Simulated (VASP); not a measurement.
# Pt2SeS (P6/mmm) in VASP: settings compared

Aim: see how the results for Pt2SeS move with the level of theory and the settings. Levels: PBE, LDA. Tasks: relaxation of cell and atoms.

Program: VASP 6.6.1. These are calculated values, not measurements. Logs are shortened: lines on timing, memory, paths and dates and some standing lists are left out, and cuts for length are marked.

## (1) The crystal as given

The structure is hexagonal, space group P6/mmm (No. 191). The conventional cell has a = 4.416 Å, b = 4.416 Å, c = 4.637 Å, α = 90.00°, β = 90.00°, γ = 120.00°. Pt (site symmetry -6m2) has 3 Se at 2.55 Å and 3 Pt at 2.55 Å as nearest neighbours. Se (site symmetry 6/mmm) has 2 S at 2.32 Å and 6 Pt at 2.55 Å as nearest neighbours. Around S (site symmetry 6/mmm) lie 2 Se at 2.32 Å.

The cell was built by a generator and needn't be a form met in nature.

## (2) Relaxation of cell and atoms, PBE

INCAR

```
  ALGO = Normal
  EDIFF = 1E-6
  EDIFFG = -0.01
  ENCUT = 600
  GGA = PE
  IBRION = 2
  ISIF = 3
  ISMEAR = 0
  LASPH = T
  LCHARG = F
  LREAL = F
  LWAVE = F
  NELM = 80
  NSW = 40
  PREC = Accurate
  SIGMA = 0.05
```

KPOINTS

```
k-points
0
Gamma
  7 7 6
```

POSCAR

```
Pt2SeS
1.0
    4.4159387000      0.0000000000      0.0000000000
   -2.2079693500      3.8243151000      0.0000000000
    0.0000000000      0.0000000000      4.6367362100
Pt Se S
2 1 1
Direct
    0.3333333300      0.6666666700      0.0000000000
    0.6666666700      0.3333333300      0.0000000000
    0.0000000000      0.0000000000      0.0000000000
    0.0000000000      0.0000000000      0.5000000000
```

Potentials or basis: VASP PAW PBE potentials, release 64 (Pt, Se, S).

Command:

```sh
cat potpaw_PBE.64/Pt/POTCAR potpaw_PBE.64/Se/POTCAR potpaw_PBE.64/S/POTCAR > POTCAR
mpirun -np 1 vasp_std > vasp.out
```

OUTCAR:

```text
EDIFF = 1E-6
   EDIFFG = -0.01
   ENCUT = 600
   GGA = PE
   IBRION = 2
   ISIF = 3
   ISMEAR = 0
   LASPH = T
   LREAL = F
   NELM = 80
   NSW = 40
   PREC = Accurate

 ion  position               nearest neighbor table
   1  0.333  0.667  0.000-   3 2.55   2 2.55   2 2.55   3 2.55   3 2.55   2 2.55
   2  0.667  0.333  0.000-   3 2.55   1 2.55   1 2.55   3 2.55   3 2.55   1 2.55
   3  0.000  0.000  0.000-   4 2.32   4 2.32   1 2.55   2 2.55   2 2.55   1 2.55   2 2.55   1 2.55

   4  0.000  0.000  0.500-   3 2.32   3 2.32

  LATTYP: Found a hexagonal cell.
 ALAT       =     4.4159387000
 C/A-ratio  =     1.0500001302

  Lattice vectors:

 A1 = (   4.4159387000,   0.0000000000,   0.0000000000)
 A2 = (  -2.2079693500,   3.8243151000,   0.0000000000)
 A3 = (   0.0000000000,   0.0000000000,   4.6367362100)

Analysis of symmetry for initial positions (statically):
=====================================================================
 Subroutine PRICEL returns:
 Original cell was already a primitive cell.

 Routine SETGRP: Setting up the symmetry group for a
 hexagonal supercell.

 Subroutine GETGRP returns: Found 24 space group operations
 (whereof 24 operations were pure point group operations)
 out of a pool of 24 trial point group operations.

The static configuration has the point symmetry D_6h.

Analysis of symmetry for dynamics (positions and initial velocities):
=====================================================================
 Subroutine PRICEL returns:
 Original cell was already a primitive cell.

 Routine SETGRP: Setting up the symmetry group for a
 hexagonal supercell.

 Subroutine GETGRP returns: Found 24 space group operations
 (whereof 24 operations were pure point group operations)
 out of a pool of 24 trial point group operations.

The dynamic configuration has the point symmetry D_6h.

 Subroutine INISYM returns: Found 24 space group operations
 (whereof 24 operations are pure point group operations),
 and found     1 'primitive' translations

----------------------------------------------------------------------------------------

                                     Primitive cell

  volume of cell :      78.3049

  direct lattice vectors                    reciprocal lattice vectors
     4.415938700  0.000000000  0.000000000     0.226452419  0.130742365  0.000000000
    -2.207969350  3.824315100  0.000000000     0.000000000  0.261484730  0.000000000
     0.000000000  0.000000000  4.636736210     0.000000000  0.000000000  0.215668944

  length of vectors
[... 85 lines left out ...]
   NELM   =     80;   NELMIN=  2; NELMDL= -5     # of ELM steps
   EDIFF  = 0.1E-05   stopping-criterion for ELM
   LREAL  =      F    real-space projection
   EDIFFG = -.1E-01   stopping-criterion for IOM
   NSW    =     40    number of steps for IOM
   IBRION =      2    ionic relax: 0-MD 1-quasi-New 2-CG
   NFREE  =      1    steps in history (QN), initial steepest desc. (CG)
   ISIF   =      3    stress and relaxation
   ISYM   =      2    0-nonsym 1-usesym 2-fastsym
   POTIM  = 0.5000    time-step for ionic-motion
   TEBEG  =    0.0;   TEEND  =   0.0 temperature during run
   PSTRESS=    0.0 pullay stress
   NELECT =      32.0000    total number of electrons
   NUPDOWN=      -1.0000    fix difference up-down
   EMIN   =  10.00;   EMAX   =-10.00  energy-range for DOS
   EFERMI =   0.00;   METHOD = LEGACY
   ISMEAR =     0;   SIGMA  =   0.05  broadening in eV -4-tet -1-fermi 0-gaus
   EFERMI_NEDOS =   21; number of points for ismear=-14 and -15
   IALGO  =     38    algorithm
   IMIX   =      4    mixing-type and parameters
     AMIX     =   0.40;   BMIX     =  1.00
     AMIX_MAG =   1.60;   BMIX_MAG =  1.00
  volume/ion in A,a.u.               =      19.58       132.11
  Fermi-wavevector in a.u.,A,eV,Ry     =   1.214866  2.295764 20.080838  1.475900
  Thomas-Fermi vector in A             =   2.350272
   LORBIT       =      0    0 simple, 1 ext, 2 COOP (PROOUT), +10 PAW based schemes
   GGA     = PE    functional components
   LHFCALC =     F    Hartree Fock is set to
   AEXX    =    0.0000 exact exchange contribution
   IVDW    =     0    specifies the selected vdW correction
   LEPSILON=     F    determine dielectric tensor
   LRPA    =     F    only Hartree local field effects (RPA)
 conjugate gradient relaxation of ions
 non-spin polarized calculation
 Gauss-broadening in eV      SIGMA  =   0.05
  energy-cutoff  :      600.00
  volume of cell :       78.30
 maximum number of plane-waves:      2640
 NGX is ok and might be reduce to    36
   NGX = 17   NGY = 17   NGZ = 19

--------------------------------------- Ionic step        1  -------------------------------------------

 number of electron      31.9999996 magnetization

 Free energy of the ion-electron system (eV)
  ---------------------------------------------------
  ext. energy  EPLUGINS =         0.00000000
  ---------------------------------------------------
  free energy    TOTEN  =       -15.86834033 eV

  energy without entropy =      -15.85964937  energy(sigma->0) =      -15.86399485

------------------------ aborting loop because EDIFF is reached ----------------------------------------

  FORCE on cell =-STRESS in cart. coord.  units (eV):
  Direction    XX          YY          ZZ          XY          YZ          ZX
  --------------------------------------------------------------------------------------
  -------------------------------------------------------------------------------------
  Total        9.1829925      9.1829925      6.3295876      0.0000000      0.0000000      0.0000000
  in kB      187.8908876    187.8908880    129.5080913      0.0000000      0.0000000      0.0000000
  external PRESSURE =     168.4299556 kB  Pullay stress =       0.0000000 kB
[... 656 lines left out ...]
  FREE ENERGIE OF THE ION-ELECTRON SYSTEM (eV)
  ---------------------------------------------------
  free  energy   TOTEN  =       -16.3654749872 eV

  energy  without entropy=      -16.3558764341  energy(sigma->0) =      -16.36067571

[... ionic steps 4 to 8 ...]

--------------------------------------- Ionic step        9  -------------------------------------------

 number of electron      32.0000000 magnetization

 E-fermi :   4.3641     XC(G=0): -10.0008
[... 632 lines left out ...]
--------------------------------------- Ionic step       11  -------------------------------------------

 number of electron      32.0000000 magnetization

 Free energy of the ion-electron system (eV)
  ---------------------------------------------------
  ext. energy  EPLUGINS =         0.00000000
  ---------------------------------------------------
  free energy    TOTEN  =       -16.40193008 eV

  energy without entropy =      -16.39075613  energy(sigma->0) =      -16.39634310

 E-fermi :   4.3371     XC(G=0):  -9.9894

 val. band max:        4.3346783317   @ k =   0.4286  -0.0000   0.0000
 cond. band min:       4.3380383911   @ k =   0.2857   0.0000   0.0000
 fundamental gap:      0.0033600594
 Fermi energy:         4.3370673168
[... 583 lines left out ...]
  FREE ENERGIE OF THE ION-ELECTRON SYSTEM (eV)
  ---------------------------------------------------
  free  energy   TOTEN  =       -16.4019300781 eV

  energy  without entropy=      -16.3907561313  energy(sigma->0) =      -16.39634310

 reached required accuracy - stopping structural energy minimisation
```

OSZICAR:

```text
N       E                     dE             d eps       ncg     rms          rms(c)
DAV:   1     0.195231581074E+03    0.19523E+03   -0.16607E+04  1280   0.164E+03
[... 118 lines left out ...]
DAV:   1    -0.164035900106E+02   -0.17941E-02   -0.26608E-02  1396   0.131E+00    0.301E-01
DAV:   2    -0.164045342862E+02   -0.94428E-03   -0.14839E-02  1420   0.931E-01    0.474E-01
DAV:   3    -0.164019921721E+02    0.25421E-02   -0.56950E-03  1492   0.537E-01    0.687E-02
DAV:   4    -0.164019255623E+02    0.66610E-04   -0.41490E-04  1384   0.130E-01    0.462E-02
DAV:   5    -0.164019250993E+02    0.46298E-06   -0.36149E-05  1524   0.417E-02    0.330E-02
DAV:   6    -0.164019296195E+02   -0.45202E-05   -0.55631E-06  1404   0.169E-02    0.862E-03
DAV:   7    -0.164019300781E+02   -0.45857E-06   -0.53054E-07   768   0.450E-03
  11 F= -.16401930E+02 E0= -.16396343E+02  d E =-.149468E-03
```

CONTCAR:

```text
Pt2SeS
   1.00000000000000
     4.5955166659953299    0.0000000000000000   -0.0000000000000000
    -2.2977583329976650    3.9798341810204718    0.0000000000000000
     0.0000000000000000   -0.0000000000000000    4.9478622728895960
  Pt              Se              S
     2     1     1
Direct
     0.3333333300000021    0.6666666699999979    0.0000000000000000
     0.6666666699999979    0.3333333300000021    0.0000000000000000
     0.0000000000000000    0.0000000000000000    0.0000000000000000
     0.0000000000000000    0.0000000000000000    0.5000000000000000

  0.00000000E+00  0.00000000E+00  0.00000000E+00
  0.00000000E+00  0.00000000E+00  0.00000000E+00
  0.00000000E+00  0.00000000E+00  0.00000000E+00
  0.00000000E+00  0.00000000E+00  0.00000000E+00
```

Wall time 6.7 min (1 thread of Intel Xeon Platinum 8488C (Sapphire Rapids), shared host); peak memory 0.28 GiB.

What came out:

| Quantity | Value |
| --- | --- |
| Free energy | -16.4019 eV |
| Relaxed volume | 22.62 Å³/atom |
| Relaxed cell | a = 4.596 Å, b = 4.596 Å, c = 4.948 Å, α = 90.00°, β = 90.00°, γ = 120.00° |
| Space group after relaxing (to 0.05 Å) | P6/mmm (No. 191) |
| Energy gained by relaxing | 133.4 meV/atom |
| Ionic steps | 11 |
| Pressure after relaxing | 0.0 GPa |
| Band gap on the k mesh | none (metal or under the smearing width) |

The path:
| step | energy change (eV) | largest force (eV/Å) | pressure (GPa) | volume (Å³) |
| --- | --- | --- | --- | --- |
| 1 | 0.0000 | 0.0000 | 16.84 | 78.30 |
| 2 | 0.0664 | 0.0000 | -9.21 | 103.99 |
| 3 | -0.4971 | 0.0000 | 0.00 | 89.18 |
| 4 | -0.4976 | 0.0000 | 0.31 | 88.89 |
| 5 | -0.4975 | 0.0000 | 0.54 | 88.66 |
| 6 | -0.5309 | 0.0000 | 0.30 | 89.83 |
| 7 | -0.5324 | 0.0000 | 0.19 | 90.52 |
| 8 | -0.5334 | 0.0000 | 0.22 | 90.25 |
| 9 | -0.5334 | 0.0000 | 0.21 | 90.28 |
| 10 | -0.5335 | 0.0000 | -0.21 | 90.70 |
| 11 | -0.5336 | 0.0000 | 0.00 | 90.49 |

Final structure:
```cif
data_structure
_symmetry_space_group_name_H-M 'P 1'
_symmetry_Int_Tables_number 1
_cell_length_a 4.5955
_cell_length_b 4.5955
_cell_length_c 4.9479
_cell_angle_alpha 90.000
_cell_angle_beta 90.000
_cell_angle_gamma 120.000
_cell_volume 90.49
loop_
_atom_site_label
_atom_site_type_symbol
_atom_site_fract_x
_atom_site_fract_y
_atom_site_fract_z
_atom_site_occupancy
Pt1 Pt 0.33333 0.66667 0.00000 1
Pt2 Pt 0.66667 0.33333 0.00000 1
Se1 Se 0.00000 0.00000 0.00000 1
S1 S 0.00000 0.00000 0.50000 1
```

Caveat: the volume moved by over 15 % at a fixed basis, so the end points are rough. Spin-orbit coupling is left out, which matters for the levels of Pt.

## (3) Relaxation of cell and atoms, LDA

INCAR

```
PREC     = Accurate       # precision mode
ENCUT    = 600            # plane-wave cutoff, eV
EDIFF    = 1E-6           # SCF threshold, eV
ISMEAR   = 0              # smearing method
SIGMA    = 0.05           # smearing width, eV
LREAL    = False          # projectors in reciprocal space
LASPH    = True           # aspherical terms in the spheres
NELM     = 100            # most SCF steps
ALGO     = Normal         # electronic algorithm
ISIF     = 3              # what is computed and relaxed
LWAVE    = False          # write WAVECAR
LCHARG   = False          # write CHGCAR
IBRION   = 2              # ionic algorithm
NSW      = 60             # ionic steps
EDIFFG   = -0.01          # ionic threshold
```

KPOINTS

```
Automatic mesh
0
Gamma
  7 7 6
```

POSCAR is that of step 2.

Potentials or basis: VASP PAW LDA potentials, release 64 (Pt, Se, S).

Command:

```sh
cat potpaw_LDA.64/Pt/POTCAR potpaw_LDA.64/Se/POTCAR potpaw_LDA.64/S/POTCAR > POTCAR
mpirun -np 1 vasp_std > vasp.out
```

OUTCAR:

```text
PREC = Accurate
   ENCUT = 600
   EDIFF = 1E-6
   ISMEAR = 0
   LREAL = False
   LASPH = True
   NELM = 100
   ISIF = 3
   IBRION = 2
   NSW = 60
   EDIFFG = -0.01

 ion  position               nearest neighbor table
   1  0.333  0.667  0.000-   3 2.55   2 2.55   2 2.55   3 2.55   3 2.55   2 2.55
   2  0.667  0.333  0.000-   3 2.55   1 2.55   1 2.55   3 2.55   3 2.55   1 2.55
   3  0.000  0.000  0.000-   4 2.32   4 2.32   1 2.55   2 2.55   2 2.55   1 2.55   2 2.55   1 2.55

   4  0.000  0.000  0.500-   3 2.32   3 2.32

  LATTYP: Found a hexagonal cell.
 ALAT       =     4.4159387000
 C/A-ratio  =     1.0500001302

  Lattice vectors:

 A1 = (   4.4159387000,   0.0000000000,   0.0000000000)
 A2 = (  -2.2079693500,   3.8243151000,   0.0000000000)
 A3 = (   0.0000000000,   0.0000000000,   4.6367362100)

Analysis of symmetry for initial positions (statically):
=====================================================================
 Subroutine PRICEL returns:
 Original cell was already a primitive cell.

 Routine SETGRP: Setting up the symmetry group for a
 hexagonal supercell.

[... 179 lines left out ...]
  --------------------------------------------------------------------------------------
  -------------------------------------------------------------------------------------
  Total        4.8205839      4.8205839      3.5474598      0.0000000      0.0000000      0.0000000
  in kB       98.6327474     98.6327476     72.5836778      0.0000000      0.0000000      0.0000000
  external PRESSURE =      89.9497243 kB  Pullay stress =       0.0000000 kB
[... 215 lines left out ...]
--------------------------------------- Ionic step        7  -------------------------------------------

 number of electron      32.0000004 magnetization

 Free energy of the ion-electron system (eV)
  ---------------------------------------------------
  ext. energy  EPLUGINS =         0.00000000
  ---------------------------------------------------
  free energy    TOTEN  =       -20.15059448 eV

  energy without entropy =      -20.13976096  energy(sigma->0) =      -20.14517772

 E-fermi :   5.0465     XC(G=0): -10.6517

 val. band max:        5.0451904199   @ k =   0.4286  -0.0000   0.0000
 cond. band min:       5.0481586713   @ k =   0.1429   0.0000   0.5000
 fundamental gap:      0.0029682514
 Fermi energy:         5.0464906944

 k-point     1 :       0.0000    0.0000    0.0000
  band No.  band energies     occupation
      1     -10.9554      2.00000
      2      -5.5420      2.00000
      3      -1.8888      2.00000
      4      -1.7470      2.00000
      5      -1.7470      2.00000
      6       1.7567      2.00000
[... 541 lines left out ...]
     19       9.5685      0.00000
     20      10.5963      0.00000

 [... further k-points ...]

------------------------ aborting loop because EDIFF is reached ----------------------------------------

  FORCE on cell =-STRESS in cart. coord.  units (eV):
  Direction    XX          YY          ZZ          XY          YZ          ZX
  --------------------------------------------------------------------------------------
  -------------------------------------------------------------------------------------
  Total        0.0126942      0.0126942      0.0346122      0.0000000      0.0000000      0.0000000
  in kB        0.2411856      0.2411856      0.6576184      0.0000000      0.0000000      0.0000000
  external PRESSURE =       0.3799965 kB  Pullay stress =       0.0000000 kB
[... 19 lines left out ...]
  FREE ENERGIE OF THE ION-ELECTRON SYSTEM (eV)
  ---------------------------------------------------
  free  energy   TOTEN  =       -20.1505944758 eV

  energy  without entropy=      -20.1397609601  energy(sigma->0) =      -20.14517772

 reached required accuracy - stopping structural energy minimisation
```

CONTCAR:

```text
Pt2SeS
   1.00000000000000
     4.5013242633206589    0.0000000000000000    0.0000000000000000
    -2.2506621316603295    3.8982611671950802   -0.0000000000000000
     0.0000000000000000    0.0000000000000000    4.8056824951673409
  Pt              Se              S
     2     1     1
Direct
     0.3333333300000021    0.6666666699999979    0.0000000000000000
     0.6666666699999979    0.3333333300000021    0.0000000000000000
     0.0000000000000000    0.0000000000000000    0.0000000000000000
     0.0000000000000000    0.0000000000000000    0.5000000000000000

  0.00000000E+00  0.00000000E+00  0.00000000E+00
  0.00000000E+00  0.00000000E+00  0.00000000E+00
  0.00000000E+00  0.00000000E+00  0.00000000E+00
  0.00000000E+00  0.00000000E+00  0.00000000E+00
```

It took 3.9 min on 1 thread of Intel Xeon Platinum 8488C (Sapphire Rapids), shared host; peak memory 0.23 GiB.

What came out:

```yaml
Free_energy: -20.1506 eV
Relaxed_volume: 21.08 Å³/atom
Relaxed_cell: a = 4.501 Å, b = 4.501 Å, c = 4.806 Å, α = 90.00°, β = 90.00°, γ = 120.00°
Space_group_after_relaxing_to_0.05_Å: P6/mmm (No. 191)
Energy_gained_by_relaxing: 37.6 meV/atom
Ionic_steps: 7
Pressure_after_relaxing: 0.0 GPa
Band_gap_on_the_k_mesh: none (metal or under the smearing width)
```

Step by step:
```tsv
step	energy change (eV)	largest force (eV/Å)	pressure (GPa)	volume (Å³)
1	0.0000	0.0000	8.99	78.30
2	0.1065	0.0000	-8.27	91.43
3	-0.1372	0.0000	0.03	83.55
4	-0.1373	0.0000	0.22	83.42
5	-0.1498	0.0000	0.05	84.16
6	-0.1501	0.0000	-0.01	84.41
7	-0.1502	0.0000	0.04	84.33
```

Final structure:
```cif
data_structure
_symmetry_space_group_name_H-M 'P 1'
_symmetry_Int_Tables_number 1
_cell_length_a 4.5013
_cell_length_b 4.5013
_cell_length_c 4.8057
_cell_angle_alpha 90.000
_cell_angle_beta 90.000
_cell_angle_gamma 120.000
_cell_volume 84.33
loop_
_atom_site_label
_atom_site_type_symbol
_atom_site_fract_x
_atom_site_fract_y
_atom_site_fract_z
_atom_site_occupancy
Pt1 Pt 0.33333 0.66667 0.00000 1
Pt2 Pt 0.66667 0.33333 0.00000 1
Se1 Se 0.00000 0.00000 0.00000 1
S1 S 0.00000 0.00000 0.50000 1
```

## (4) For comparison

An earlier run on the cell as given: functional PBE; potentials or basis VASP PAW PBE potentials, release 64 (Pt, Se, S); cutoff 520 eV; k mesh 7 × 7 × 6; occupations fermi-dirac, width 0.05 eV; no spin polarisation.

* Pressure: 16.9 GPa
* Band gap on the k mesh: none (metal or under the smearing width)

## (5) Summary

| task | level | potentials or basis | cell | cutoff (eV) | smearing | gap on the mesh (eV) | pressure (GPa) | relaxed volume (Å³/atom) |
| --- | --- | --- | --- | --- | --- | --- | --- | --- |
| relaxation of cell and atoms | PBE | VASP PAW PBE potentials, release 64 (Pt, Se, S) | relaxed | 600 | gaussian 0.05 eV | none | 0.0 | 22.62 |
| relaxation of cell and atoms | LDA | VASP PAW LDA potentials, release 64 (Pt, Se, S) | relaxed | 600 | gaussian 0.05 eV | none | 0.0 | 21.08 |
| single point | PBE | VASP PAW PBE potentials, release 64 (Pt, Se, S) | as given | 520 | fermi-dirac 0.05 eV | none | 16.9 | - |

Alike in all rows: no spin polarisation; k mesh 7 × 7 × 6.

Caveats: the volume moved by over 15 % at a fixed basis, so the end points are rough (some runs); so large a pressure means that the cell lies far from this level's equilibrium, or that cutoff or potentials fall short (some runs).

Absolute energies hang on the potentials; compare differences alone.
